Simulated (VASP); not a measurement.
# LaBi (Fm-3m) in VASP: a series of runs

LaBi is run at these levels: r2SCAN; tasks: single point.

Program: VASP 6.6.1. These are calculated values, not measurements. Logs are shortened: lines on timing, memory, paths and dates and some standing lists are left out, and cuts for length are marked.

**1. The cell of the first run**

Symmetry: Fm-3m, No. 225, cubic system. The conventional cell has a = 6.588 Å, b = 6.588 Å, c = 6.588 Å, α = 90.00°, β = 90.00°, γ = 90.00°. Within 4.3 Å of La (site symmetry m-3m) lie 6 Bi at 3.29 Å. Bi (site symmetry m-3m) has 6 La at 3.29 Å within 4.3 Å.

**2. Single point, r2SCAN**

POSCAR reads:

```
LaBi
1.0
    0.0000000000      3.2938600000      3.2938600000
    3.2938600000      0.0000000000      3.2938600000
    3.2938600000      3.2938600000      0.0000000000
La Bi
1 1
Direct
    0.0000000000      0.0000000000      0.0000000000
    0.5000000000      0.5000000000      0.5000000000
```

INCAR.step1 reads:

```
SYSTEM = LaBi
PREC = Accurate
ENCUT = 550
ISMEAR = -1
SIGMA = 0.1
LREAL = .FALSE.
LASPH = .TRUE.
NELM = 200
NBANDS = 20
GGA = PE
ALGO = Normal
EDIFF = 1E-5
LWAVE = .TRUE.
LCHARG = .FALSE.
GGA_COMPAT = .FALSE.
LMAXMIX = 6
```

INCAR.step2 reads:

```
SYSTEM = LaBi
PREC = Accurate
ENCUT = 550
EDIFF = 1E-6
ISMEAR = -1
SIGMA = 0.1
LREAL = .FALSE.
LASPH = .TRUE.
NELM = 200
ALGO = Normal
ISIF = 2
LWAVE = .FALSE.
LCHARG = .TRUE.
METAGGA = R2SCAN
LMIXTAU = .TRUE.
LELF = .TRUE.
LVHAR = .TRUE.
NBANDS = 20
ISTART = 1
GGA_COMPAT = .FALSE.
LMAXMIX = 6
```

KPOINTS reads:

```
Automatic mesh
0
G
  5 5 5
  0 0 0
```

Potentials or basis: VASP PAW PBE potentials, release 64 (La, Bi_d).

Command:

```sh
> cat potpaw_PBE.64/La/POTCAR potpaw_PBE.64/Bi_d/POTCAR > POTCAR
> cp INCAR.step1 INCAR
> mpirun -np 1 vasp_std > vasp.out
> cp INCAR.step2 INCAR
> mpirun -np 1 vasp_std > vasp.out
```

OUTCAR:

```text
SYSTEM = LaBi
   PREC = Accurate
   ENCUT = 550
   EDIFF = 1E-6
   ISMEAR = -1
   LREAL = .FALSE.
   LASPH = .TRUE.
   NELM = 200
   ISIF = 2
   METAGGA = R2SCAN
   ISTART = 1

 ion  position               nearest neighbor table
   1  0.000  0.000  0.000-   2 3.29   2 3.29   2 3.29   2 3.29   2 3.29   2 3.29
   2  0.500  0.500  0.500-   1 3.29   1 3.29   1 3.29   1 3.29   1 3.29   1 3.29

  LATTYP: Found a face centered cubic cell.
 ALAT       =     6.5877200000

  Lattice vectors:

 A1 = (   0.0000000000,   3.2938600000,   3.2938600000)
 A2 = (   3.2938600000,   0.0000000000,   3.2938600000)
 A3 = (   3.2938600000,   3.2938600000,   0.0000000000)

Analysis of symmetry for initial positions (statically):
=====================================================================
 Subroutine PRICEL returns:
 Original cell was already a primitive cell.

 Routine SETGRP: Setting up the symmetry group for a
 face centered cubic supercell.

 Subroutine GETGRP returns: Found 48 space group operations
 (whereof 48 operations were pure point group operations)
 out of a pool of 48 trial point group operations.

The static configuration has the point symmetry O_h .

Analysis of symmetry for dynamics (positions and initial velocities):
=====================================================================
 Subroutine PRICEL returns:
 Original cell was already a primitive cell.

 Routine SETGRP: Setting up the symmetry group for a
 face centered cubic supercell.

 Subroutine GETGRP returns: Found 48 space group operations
 (whereof 48 operations were pure point group operations)
 out of a pool of 48 trial point group operations.

The dynamic configuration has the point symmetry O_h .

 Subroutine INISYM returns: Found 48 space group operations
 (whereof 48 operations are pure point group operations),
 and found     1 'primitive' translations

----------------------------------------------------------------------------------------

                                     Primitive cell

  volume of cell :      71.4736

  direct lattice vectors                    reciprocal lattice vectors
     0.000000000  3.293860000  3.293860000    -0.151797587  0.151797587  0.151797587
     3.293860000  0.000000000  3.293860000     0.151797587 -0.151797587  0.151797587
     3.293860000  3.293860000  0.000000000     0.151797587  0.151797587 -0.151797587
[... 62 lines left out ...]
   ICHARG =      0    charge: 1-file 2-atom 10-const
   ISPIN  =      1    spin polarized calculation?
   LNONCOLLINEAR =      F non collinear calculations
   LSORBIT =      F    spin-orbit coupling
   LASPH  =      T    aspherical Exc in radial PAW
   ENCUT  =  550.0 eV  40.42 Ry    6.36 a.u.   8.91  8.91  8.91*2*pi/ulx,y,z
   NELM   =    200;   NELMIN=  2; NELMDL=  0     # of ELM steps
   EDIFF  = 0.1E-05   stopping-criterion for ELM
   LREAL  =      F    real-space projection
   EDIFFG = 0.1E-04   stopping-criterion for IOM
   NSW    =      0    number of steps for IOM
   IBRION =     -1    ionic relax: 0-MD 1-quasi-New 2-CG
   NFREE  =      0    steps in history (QN), initial steepest desc. (CG)
   ISIF   =      2    stress and relaxation
   ISYM   =      2    0-nonsym 1-usesym 2-fastsym
   POTIM  = 0.5000    time-step for ionic-motion
   TEBEG  =    0.0;   TEEND  =   0.0 temperature during run
   PSTRESS=    0.0 pullay stress
   NELECT =      26.0000    total number of electrons
   NUPDOWN=      -1.0000    fix difference up-down
   EMIN   =  10.00;   EMAX   =-10.00  energy-range for DOS
   EFERMI =   0.00;   METHOD = LEGACY
   ISMEAR =    -1;   SIGMA  =   0.10  broadening in eV -4-tet -1-fermi 0-gaus
   EFERMI_NEDOS =   21; number of points for ismear=-14 and -15
   IALGO  =     38    algorithm
   IMIX   =      4    mixing-type and parameters
     AMIX     =   0.40;   BMIX     =  1.00
     AMIX_MAG =   1.60;   BMIX_MAG =  1.00
  volume/ion in A,a.u.               =      35.74       241.16
  Fermi-wavevector in a.u.,A,eV,Ry     =   1.168649  2.208427 18.582032  1.365741
  Thomas-Fermi vector in A             =   2.305133
   LORBIT       =      0    0 simple, 1 ext, 2 COOP (PROOUT), +10 PAW based schemes
   METAGGA = R2SCAN    functional components
   LHFCALC =     F    Hartree Fock is set to
   AEXX    =    0.0000 exact exchange contribution
   IVDW    =     0    specifies the selected vdW correction
   LEPSILON=     F    determine dielectric tensor
   LRPA    =     F    only Hartree local field effects (RPA)
 non-spin polarized calculation
  energy-cutoff  :      550.00
  volume of cell :       71.47
 maximum number of plane-waves:      2107
   NGX = 17   NGY = 17   NGZ = 17

 number of electron      25.9999998 magnetization

 Free energy of the ion-electron system (eV)
  ---------------------------------------------------
  ext. energy  EPLUGINS =         0.00000000
  ---------------------------------------------------
  free energy    TOTEN  =       -90.86280260 eV

  energy without entropy =      -90.85042007  energy(sigma->0) =      -90.85661133

 E-fermi :   6.8965     XC(G=0): -10.1212

 val. band max:        6.5368174068   @ k =   0.2000   0.2000   0.0000
 cond. band min:       6.9013085664   @ k =   0.4000   0.4000   0.0000
 fundamental gap:      0.3644911597
 Fermi energy:         6.8965371983

 k-point     1 :       0.0000    0.0000    0.0000
  band No.  band energies     occupation
      1     -27.1075      2.00000
      2     -15.3665      2.00000
      3     -15.3665      2.00000
      4     -15.3100      2.00000
      5     -15.3100      2.00000
      6     -15.3100      2.00000
[... 219 lines left out ...]
     19       9.3201      0.00000
     20       9.3526      0.00000

------------------------ aborting loop because EDIFF is reached ----------------------------------------

  FORCE on cell =-STRESS in cart. coord.  units (eV):
  Direction    XX          YY          ZZ          XY          YZ          ZX
  --------------------------------------------------------------------------------------
  -------------------------------------------------------------------------------------
  Total        0.7715090      0.7715090      0.7715090     -0.0000000      0.0000000      0.0000000
  in kB       17.2944278     17.2944278     17.2944278     -0.0000000      0.0000000      0.0000000
  external PRESSURE =      17.2944278 kB  Pullay stress =       0.0000000 kB

 VOLUME and BASIS-vectors are now :
 -----------------------------------------------------------------------------
  energy-cutoff  :      550.00
  volume of cell :       71.47
      direct lattice vectors                 reciprocal lattice vectors
     0.000000000  3.293860000  3.293860000    -0.151797587  0.151797587  0.151797587
     3.293860000  0.000000000  3.293860000     0.151797587 -0.151797587  0.151797587
     3.293860000  3.293860000  0.000000000     0.151797587  0.151797587 -0.151797587

 POSITION                                       TOTAL-FORCE (eV/Angst)
 -----------------------------------------------------------------------------------
      0.00000      0.00000      0.00000        -0.000000     -0.000000      0.000000
      3.29386      3.29386      3.29386         0.000000      0.000000     -0.000000
 -----------------------------------------------------------------------------------
    total drift:                                0.000000     -0.000000     -0.000000

  FREE ENERGIE OF THE ION-ELECTRON SYSTEM (eV)
  ---------------------------------------------------
  free  energy   TOTEN  =       -90.8628026003 eV

  energy  without entropy=      -90.8504200667  energy(sigma->0) =      -90.85661133
```

OUTCAR.step1:

```text
SYSTEM = LaBi
   PREC = Accurate
   ENCUT = 550
   ISMEAR = -1
   LREAL = .FALSE.
   LASPH = .TRUE.
[... 433 lines left out ...]
      0.00000      0.00000      0.00000        -0.000000      0.000000      0.000000
      3.29386      3.29386      3.29386         0.000000     -0.000000     -0.000000
 -----------------------------------------------------------------------------------
    total drift:                                0.000000      0.000000      0.000000

  FREE ENERGIE OF THE ION-ELECTRON SYSTEM (eV)
  ---------------------------------------------------
  free  energy   TOTEN  =       -10.8932188977 eV

  energy  without entropy=      -10.8762550973  energy(sigma->0) =      -10.88473700
```

Run time: 1.8 min. Hardware: 1 thread of Intel Xeon 8481C, shared host; peak memory 0.23 GiB.

What came out:

* Free energy: -90.8628 eV
* Pressure: 1.7 GPa
* Band gap on the k mesh: zero (bands 13 and 14 overlap by 0.16 eV)

Caveat: the PAW data sets were made with another functional, which shifts forces and pressure a little; spin-orbit coupling is left out, which moves the levels of the heavy elements.

**3. Single point, r2SCAN**

POSCAR is that of step 2.

INCAR.step1 reads:

```
SYSTEM = LaBi
ALGO = Normal
EDIFF = 1E-5
ENCUT = 550
GGA = PE
GGA_COMPAT = .FALSE.
ISMEAR = -1
LASPH = .TRUE.
LCHARG = .FALSE.
LMAXMIX = 6
LREAL = .FALSE.
LWAVE = .TRUE.
NBANDS = 20
NELM = 200
PREC = Accurate
SIGMA = 0.1
```

INCAR.step2 reads:

```
SYSTEM = LaBi
ALGO = Normal
EDIFF = 1E-6
ENCUT = 550
GGA_COMPAT = .FALSE.
ISIF = 2
ISMEAR = -1
ISTART = 1
LASPH = .TRUE.
LCHARG = .FALSE.
LMAXMIX = 6
LMIXTAU = .TRUE.
LREAL = .FALSE.
LWAVE = .FALSE.
METAGGA = R2SCAN
NBANDS = 20
NELM = 200
PREC = Accurate
SIGMA = 0.1
```

KPOINTS reads:

```
k-points
0
G
  9 9 9
  0 0 0
```

Potentials or basis: VASP PAW PBE potentials, release 64 (La, Bi_d).

Command:

```sh
> cat potpaw_PBE.64/La/POTCAR potpaw_PBE.64/Bi_d/POTCAR > POTCAR
> cp INCAR.step1 INCAR
> mpirun -np 1 vasp_std > vasp.out
> cp INCAR.step2 INCAR
> mpirun -np 1 vasp_std > vasp.out
```

OUTCAR:

```text
SYSTEM = LaBi
   EDIFF = 1E-6
   ENCUT = 550
   ISIF = 2
   ISMEAR = -1
   ISTART = 1
   LASPH = .TRUE.
   LREAL = .FALSE.
   METAGGA = R2SCAN
   NELM = 200
   PREC = Accurate

 ion  position               nearest neighbor table
   1  0.000  0.000  0.000-   2 3.29   2 3.29   2 3.29   2 3.29   2 3.29   2 3.29
   2  0.500  0.500  0.500-   1 3.29   1 3.29   1 3.29   1 3.29   1 3.29   1 3.29

  LATTYP: Found a face centered cubic cell.
 ALAT       =     6.5877200000

  Lattice vectors:

 A1 = (   0.0000000000,   3.2938600000,   3.2938600000)
 A2 = (   3.2938600000,   0.0000000000,   3.2938600000)
 A3 = (   3.2938600000,   3.2938600000,   0.0000000000)

Analysis of symmetry for initial positions (statically):
=====================================================================
 Subroutine PRICEL returns:
 Original cell was already a primitive cell.

 Routine SETGRP: Setting up the symmetry group for a
 face centered cubic supercell.

 Subroutine GETGRP returns: Found 48 space group operations
 (whereof 48 operations were pure point group operations)
 out of a pool of 48 trial point group operations.

[... 152 lines left out ...]

 Free energy of the ion-electron system (eV)
  ---------------------------------------------------
  ext. energy  EPLUGINS =         0.00000000
  ---------------------------------------------------
  free energy    TOTEN  =       -90.87639001 eV

  energy without entropy =      -90.86956285  energy(sigma->0) =      -90.87297643

 E-fermi :   6.9256     XC(G=0): -10.1217

 val. band max:        6.8352840299   @ k =   0.4444   0.4444   0.0000
 cond. band min:       7.0570370436   @ k =   0.0000   0.0000   0.0000
 fundamental gap:      0.2217530138
 Fermi energy:         6.9255679824

 k-point     1 :       0.0000    0.0000    0.0000
  band No.  band energies     occupation
      1     -27.1106      2.00000
      2     -15.3654      2.00000
      3     -15.3654      2.00000
      4     -15.3089      2.00000
      5     -15.3089      2.00000
      6     -15.3089      2.00000
[... 541 lines left out ...]
     19       9.3141      0.00000
     20       9.6873      0.00000

 [... further k-points ...]
[... 5 lines left out ...]
  --------------------------------------------------------------------------------------
  -------------------------------------------------------------------------------------
  Total        0.7532737      0.7532737      0.7532737     -0.0000000     -0.0000000      0.0000000
  in kB       16.8856574     16.8856574     16.8856574     -0.0000000     -0.0000000      0.0000000
  external PRESSURE =      16.8856574 kB  Pullay stress =       0.0000000 kB

 VOLUME and BASIS-vectors are now :
 -----------------------------------------------------------------------------
  energy-cutoff  :      550.00
  volume of cell :       71.47
      direct lattice vectors                 reciprocal lattice vectors
     0.000000000  3.293860000  3.293860000    -0.151797587  0.151797587  0.151797587
     3.293860000  0.000000000  3.293860000     0.151797587 -0.151797587  0.151797587
     3.293860000  3.293860000  0.000000000     0.151797587  0.151797587 -0.151797587

 POSITION                                       TOTAL-FORCE (eV/Angst)
 -----------------------------------------------------------------------------------
      0.00000      0.00000      0.00000         0.000000      0.000000      0.000000
      3.29386      3.29386      3.29386        -0.000000      0.000000      0.000000
 -----------------------------------------------------------------------------------
    total drift:                                0.000000     -0.000000     -0.000000

  FREE ENERGIE OF THE ION-ELECTRON SYSTEM (eV)
  ---------------------------------------------------
  free  energy   TOTEN  =       -90.8763900102 eV

  energy  without entropy=      -90.8695628478  energy(sigma->0) =      -90.87297643
```

OUTCAR.step1:

```text
SYSTEM = LaBi
   EDIFF = 1E-5
   ENCUT = 550
   GGA = PE
   ISMEAR = -1
   LASPH = .TRUE.
   LREAL = .FALSE.
[... 771 lines left out ...]
      0.00000      0.00000      0.00000         0.000000      0.000000      0.000000
      3.29386      3.29386      3.29386        -0.000000     -0.000000     -0.000000
 -----------------------------------------------------------------------------------
    total drift:                                0.000000      0.000000      0.000000

  FREE ENERGIE OF THE ION-ELECTRON SYSTEM (eV)
  ---------------------------------------------------
  free  energy   TOTEN  =       -10.9061669001 eV

  energy  without entropy=      -10.8951321771  energy(sigma->0) =      -10.90064954
```

Wall time 4.4 min (1 thread of Intel Xeon 8481C, shared host); peak memory 0.26 GiB.

What came out:

| Quantity | Value |
| --- | --- |
| Free energy | -90.8764 eV |
| Pressure | 1.7 GPa |
| Band gap on the k mesh | zero (bands 13 and 14 overlap by 0.22 eV) |

Levels at points of the mesh, in eV from the Fermi level:
```tsv
k point	band 9	band 10	band 11	band 12	band 13	band 14	band 15	band 16	band 17	band 18
(0.00, 0.00, 0.00)	-17.24	-10.97	0.13	0.13	0.13	1.37	1.37	1.37	2.06	2.06
```

Caveat: the PAW data sets were made with another functional, which shifts forces and pressure a little; spin-orbit coupling is left out, which moves the levels of the heavy elements.

The gap in the log of VASP goes by the Fermi energy; the results here count the filled bands.